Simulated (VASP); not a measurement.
Level of theory: LDA (Ceperley-Alder, Perdew-Zunger), VASP's LDA PAW potentials (set 64) (plane waves; VASP 6.6.1).

The input files of a VASP run:

POSCAR:
```
PtTe2
1
    1.9288066513    -3.3407858033     0.0000000000
    1.9288066513     3.3407858033     0.0000000000
    0.0000000000     0.0000000000     4.4708665668
Te Pt
2 1
Direct
  0.3333330000   0.6666670000   0.2868527956
  0.6666670000   0.3333330000   0.7131472044
  0.0000000000   0.0000000000   0.0000000000
```

**INCAR**
```
SYSTEM = PtTe2
PREC = Accurate
ENCUT = 500
EDIFF = 1E-6
NELM = 100
ALGO = Normal
LREAL = .FALSE.
LASPH = .TRUE.
ISMEAR = 1
SIGMA = 0.1
LMAXMIX = 6
LWAVE = .FALSE.
LCHARG = .FALSE.
IBRION = 2
ISIF = 3
NSW = 40
EDIFFG = -0.02
PSTRESS = 450
```

**KPOINTS**
```
Automatic mesh
0
Gamma
9 9 7
0 0 0
```

POTCAR, in this order: Te Pt (LDA.64 set). Program: vasp_std.

What VASP printed:

File OSZICAR:
```
...
DAV:  10    -0.153837212138E+02    0.71401E-04   -0.66685E-04  2336   0.236E-01    0.123E-01
DAV:  11    -0.153837174794E+02    0.37345E-05   -0.58529E-05  2448   0.727E-02    0.385E-02
DAV:  12    -0.153837126252E+02    0.48541E-05   -0.12873E-05  2399   0.362E-02    0.201E-02
DAV:  13    -0.153837119129E+02    0.71235E-06   -0.39010E-06  2150   0.161E-02
   1 F= 0.79935993E+00 E0= 0.79941662E+00  d E =0.799360E+00
       N       E                     dE             d eps       ncg     rms          rms(c)
DAV:   1    -0.175539269851E+02   -0.21702E+01   -0.18430E+02  2399   0.130E+02    0.389E+01
DAV:   2    -0.963150809259E+01    0.79224E+01   -0.34446E+01  2133   0.534E+01    0.120E+01
DAV:   3    -0.890395172741E+01    0.72756E+00   -0.15630E+00  2287   0.120E+01    0.326E+00
DAV:   4    -0.864981273975E+01    0.25414E+00   -0.48177E-01  2399   0.431E+00    0.225E+00
DAV:   5    -0.862294766835E+01    0.26865E-01   -0.51944E-02  2497   0.174E+00    0.158E+00
DAV:   6    -0.861930746036E+01    0.36402E-02   -0.23972E-02  2329   0.811E-01    0.417E-01
DAV:   7    -0.861949466802E+01   -0.18721E-03   -0.12083E-03  2385   0.271E-01    0.294E-01
DAV:   8    -0.861946573215E+01    0.28936E-04   -0.12707E-04  2406   0.870E-02    0.416E-02
DAV:   9    -0.861946545084E+01    0.28131E-06   -0.97351E-06  2441   0.201E-02
   2 F= 0.37058875E+01 E0= 0.37057764E+01  d E =0.290653E+01
       N       E                     dE             d eps       ncg     rms          rms(c)
DAV:   1    -0.208984898282E+02   -0.12279E+02   -0.12679E+02  2329   0.101E+02    0.194E+01
DAV:   2    -0.153748763863E+02    0.55236E+01   -0.21375E+01  2161   0.546E+01    0.160E+01
DAV:   3    -0.150329892936E+02    0.34189E+00   -0.11539E+00  2343   0.927E+00    0.102E+01
DAV:   4    -0.148225227183E+02    0.21047E+00   -0.29619E-01  2238   0.301E+00    0.534E+00
DAV:   5    -0.147809401005E+02    0.41583E-01   -0.16608E-01  2455   0.227E+00    0.319E+00
DAV:   6    -0.147789875170E+02    0.19526E-02   -0.15216E-02  2259   0.106E+00    0.163E+00
DAV:   7    -0.147783661285E+02    0.62139E-03   -0.19783E-03  2469   0.466E-01    0.440E-01
DAV:   8    -0.147781666702E+02    0.19946E-03   -0.72574E-04  2224   0.150E-01    0.244E-01
DAV:   9    -0.147781727033E+02   -0.60331E-05   -0.63114E-05  2511   0.642E-02    0.304E-01
DAV:  10    -0.147781668891E+02    0.58142E-05   -0.17730E-05  2154   0.370E-02    0.299E-02
DAV:  11    -0.147781669611E+02   -0.72020E-07   -0.11171E-06  1182   0.763E-03
   3 F= 0.65563108E+00 E0= 0.65533188E+00  d E =-.143729E+00
       N       E                     dE             d eps       ncg     rms          rms(c)
DAV:   1    -0.147181274885E+02    0.60039E-01   -0.45261E-02  2329   0.196E+00    0.358E-01
DAV:   2    -0.147160726259E+02    0.20549E-02   -0.10812E-02  2210   0.107E+00    0.190E-01
DAV:   3    -0.147158547467E+02    0.21788E-03   -0.61267E-04  2238   0.251E-01    0.761E-02
DAV:   4    -0.147157906815E+02    0.64065E-04   -0.15308E-04  2343   0.683E-02    0.300E-02
DAV:   5    -0.147157804305E+02    0.10251E-04   -0.29597E-05  2546   0.415E-02    0.340E-02
DAV:   6    -0.147157809902E+02   -0.55971E-06   -0.37008E-06  2122   0.141E-02
   4 F= 0.65413325E+00 E0= 0.65381400E+00  d E =-.145227E+00
       N       E                     dE             d eps       ncg     rms          rms(c)
DAV:   1    -0.146949217674E+02    0.20859E-01   -0.49490E-03  2336   0.646E-01    0.119E-01
DAV:   2    -0.146946954698E+02    0.22630E-03   -0.12025E-03  2210   0.357E-01    0.656E-02
DAV:   3    -0.146946714637E+02    0.24006E-04   -0.69373E-05  2210   0.846E-02    0.258E-02
DAV:   4    -0.146946644313E+02    0.70324E-05   -0.17115E-05  2364   0.229E-02    0.106E-02
DAV:   5    -0.146946633046E+02    0.11267E-05   -0.32841E-06  1854   0.140E-02    0.112E-02
DAV:   6    -0.146946633771E+02   -0.72469E-07   -0.45386E-07  1070   0.493E-03
   5 F= 0.65404673E+00 E0= 0.65372241E+00  d E =-.145313E+00
       N       E                     dE             d eps       ncg     rms          rms(c)
DAV:   1    -0.146304771205E+02    0.64186E-01   -0.11714E+00  2350   0.771E+00    0.970E-01
DAV:   2    -0.146254383976E+02    0.50387E-02   -0.57012E-02  2315   0.213E+00    0.525E-01
DAV:   3    -0.146243148118E+02    0.11236E-02   -0.24617E-03  2623   0.454E-01    0.231E-01
DAV:   4    -0.146238529528E+02    0.46186E-03   -0.14958E-03  2350   0.258E-01    0.122E-01
DAV:   5    -0.146238525589E+02    0.39398E-06   -0.76006E-05  2560   0.693E-02    0.110E-01
DAV:   6    -0.146238511524E+02    0.14065E-05   -0.46599E-06  2399   0.169E-02    0.613E-02
DAV:   7    -0.146238485532E+02    0.25992E-05   -0.92990E-06  2308   0.222E-02    0.646E-03
DAV:   8    -0.146238485876E+02   -0.34422E-07   -0.57563E-07  1098   0.568E-03
   6 F= 0.64170114E+00 E0= 0.64163597E+00  d E =-.123456E-01
       N       E                     dE             d eps       ncg     rms          rms(c)
DAV:   1    -0.146365450141E+02   -0.12696E-01   -0.24518E-02  2371   0.112E+00    0.141E-01
DAV:   2    -0.146364442686E+02    0.10075E-03   -0.11677E-03  2336   0.305E-01    0.788E-02
DAV:   3    -0.146364208692E+02    0.23399E-04   -0.48941E-05  2616   0.632E-02    0.362E-02
DAV:   4    -0.146364109022E+02    0.99670E-05   -0.32377E-05  2371   0.379E-02    0.178E-02
DAV:   5    -0.146364109039E+02   -0.17335E-08   -0.14292E-06  1460   0.995E-03
   7 F= 0.64133771E+00 E0= 0.64125051E+00  d E =-.127090E-01
       N       E                     dE             d eps       ncg     rms          rms(c)
DAV:   1    -0.146816934441E+02   -0.45283E-01   -0.84576E-02  2385   0.225E+00    0.319E-01
DAV:   2    -0.146804423392E+02    0.12511E-02   -0.40092E-03  2406   0.598E-01    0.118E-01
DAV:   3    -0.146801930879E+02    0.24925E-03   -0.47073E-04  2476   0.184E-01    0.791E-02
DAV:   4    -0.146801387332E+02    0.54355E-04   -0.14162E-04  2448   0.902E-02    0.261E-02
DAV:   5    -0.146801335354E+02    0.51977E-05   -0.11018E-05  2504   0.247E-02    0.193E-02
DAV:   6    -0.146801332456E+02    0.28985E-06   -0.15275E-06  1210   0.918E-03
   8 F= 0.64059369E+00 E0= 0.64052886E+00  d E =-.744028E-03
       N       E                     dE             d eps       ncg     rms          rms(c)
DAV:   1    -0.146786055007E+02    0.15280E-02   -0.10897E-04  2350   0.813E-02    0.112E-02
DAV:   2    -0.146786038365E+02    0.16642E-05   -0.51079E-06  2371   0.214E-02    0.443E-03
DAV:   3    -0.146786034818E+02    0.35479E-06   -0.57599E-07  1091   0.656E-03
   9 F= 0.64059266E+00 E0= 0.64052732E+00  d E =-.745050E-03
       N       E                     dE             d eps       ncg     rms          rms(c)
DAV:   1    -0.146654055207E+02    0.13198E-01   -0.16305E-02  2210   0.960E-01    0.108E-01
DAV:   2    -0.146651065811E+02    0.29894E-03   -0.13608E-03  2448   0.354E-01    0.712E-02
DAV:   3    -0.146650671901E+02    0.39391E-04   -0.11440E-04  2392   0.983E-02    0.278E-02
DAV:   4    -0.146650524835E+02    0.14707E-04   -0.38434E-05  2497   0.418E-02    0.164E-02
DAV:   5    -0.146650519638E+02    0.51970E-06   -0.28694E-06  2092   0.139E-02
  10 F= 0.64015013E+00 E0= 0.64009845E+00  d E =-.442536E-03
       N       E                     dE             d eps       ncg     rms          rms(c)
DAV:   1    -0.146443685121E+02    0.20684E-01   -0.39510E-02  2217   0.150E+00    0.169E-01
DAV:   2    -0.146436385960E+02    0.72992E-03   -0.33366E-03  2448   0.554E-01    0.115E-01
DAV:   3    -0.146435423118E+02    0.96284E-04   -0.27921E-04  2385   0.154E-01    0.440E-02
DAV:   4    -0.146435061326E+02    0.36179E-04   -0.94777E-05  2497   0.656E-02    0.265E-02
DAV:   5    -0.146435048785E+02    0.12542E-05   -0.70912E-06  2504   0.217E-02    0.230E-02
DAV:   6    -0.146435047413E+02    0.13720E-06   -0.54042E-07  1133   0.551E-03
  11 F= 0.63989459E+00 E0= 0.63986217E+00  d E =-.698076E-03
```

OUTCAR:
```
------------------------ aborting loop because EDIFF is reached ----------------------------------------
  FORCE on cell =-STRESS in cart. coord.  units (eV):
  Direction    XX          YY          ZZ          XY          YZ          ZX
  --------------------------------------------------------------------------------------
  Total       15.2852086     15.2850609     15.2611979     -0.0000000     -0.0000000      0.0000000
  in kB      450.0532714    450.0489237    449.3463084     -0.0000000     -0.0000000      0.0000000
  external PRESSURE =      -0.1838322 kB  Pullay stress =     450.0000000 kB
  volume of cell :       54.41
      direct lattice vectors                 reciprocal lattice vectors
     1.906006908 -3.301284858  0.000000000     0.262328535 -0.151456182  0.000000000
     1.906006908  3.301284858 -0.000000000     0.262328535  0.151456182  0.000000000
    -0.000000000 -0.000000000  4.323949004     0.000000000  0.000000000  0.231270073
  FREE ENERGIE OF THE ION-ELECTRON SYSTEM (eV)
  ---------------------------------------------------
  free  energy   TOTEN  =       -14.6435047413 eV

  energy  without entropy=      -14.6436020045  energy(sigma->0) =      -14.64353716
  enthalpy is  TOTEN    =         0.6398945876 eV   P V=       15.2833993289

 reached required accuracy - stopping structural energy minimisation
```
(Selected blocks of OUTCAR.)

CONTCAR:
```
PtTe2
   1.00000000000000
     1.9060069079597126   -3.3012848581959697    0.0000000000000000
     1.9060069079597126    3.3012848581959697   -0.0000000000000000
    -0.0000000000000000   -0.0000000000000000    4.3239490040653781
  Te              Pt
     2     1
Direct
     0.3333330000000032    0.6666669999999968    0.2900038371485215
     0.6666669999999968    0.3333330000000032    0.7099961628514784
     0.0000000000000000    0.0000000000000000    0.0000000000000000
```

**OUTCAR**
```
 val. band max:       13.5931852486   @ k =  -0.0000   0.2222   0.4286

 cond. band min:      13.6418024906   @ k =   0.0000   0.0000   0.0000


 Fermi energy:        13.6133881130

 k-point     1 :       0.0000    0.0000    0.0000
  band No.  band energies     occupation
      1      -3.3113      2.00000
      2       3.5010      2.00000
      3       4.9460      2.00000
      4       6.0739      2.00000
      5       6.0739      2.00000
      6       8.6979      2.00000
      7       8.6979      2.00000
      8      10.3341      2.00000
      9      12.8125      2.00000
     10      12.8125      2.00000
     11      13.6418      0.53993
     12      13.6418      0.53930
     13      14.2766     -0.00000
     14      16.7839      0.00000
     15      19.5265      0.00000

 k-point     2 :       0.1111   -0.0000    0.0000
  band No.  band energies     occupation
      1      -3.1376      2.00000
      2       3.1022      2.00000
      3       5.1378      2.00000
      4       6.1703      2.00000
      5       6.4810      2.00000
      6       8.5889      2.00000
      7       8.6203      2.00000
      8      10.0160      2.00000
      9      11.4875      2.00000
     10      11.8605      2.00000
     11      13.2514      2.00000
     12      14.7015     -0.00000
     13      15.7782      0.00000
     14      16.8564      0.00000
     15      18.8769      0.00000

 k-point     3 :       0.2222   -0.0000    0.0000
  band No.  band energies     occupation
      1      -2.6288      2.00000
      2       2.3147      2.00000
      3       5.6917      2.00000
      4       6.4464      2.00000
      5       6.9166      2.00000
      6       8.2898      2.00000
      7       8.4322      2.00000
      8       9.1743      2.00000
      9      10.6467      2.00000
     10      10.7436      2.00000
     11      12.4653      2.00000
     12      16.0746      0.00000
     13      16.2580      0.00000
     14      17.1493      0.00000
     15      18.8465      0.00000
...
```

Energy and stress use the plane-wave basis of the starting cell. Unless said otherwise, spin-orbit coupling is left out, though it shifts the bands of the heavy elements here.

The compound is PtTe2 in the 1T layered structure. This run relaxes it under an external pressure of 45 GPa. Symmetry was kept, so distortions that lower it aren't found.
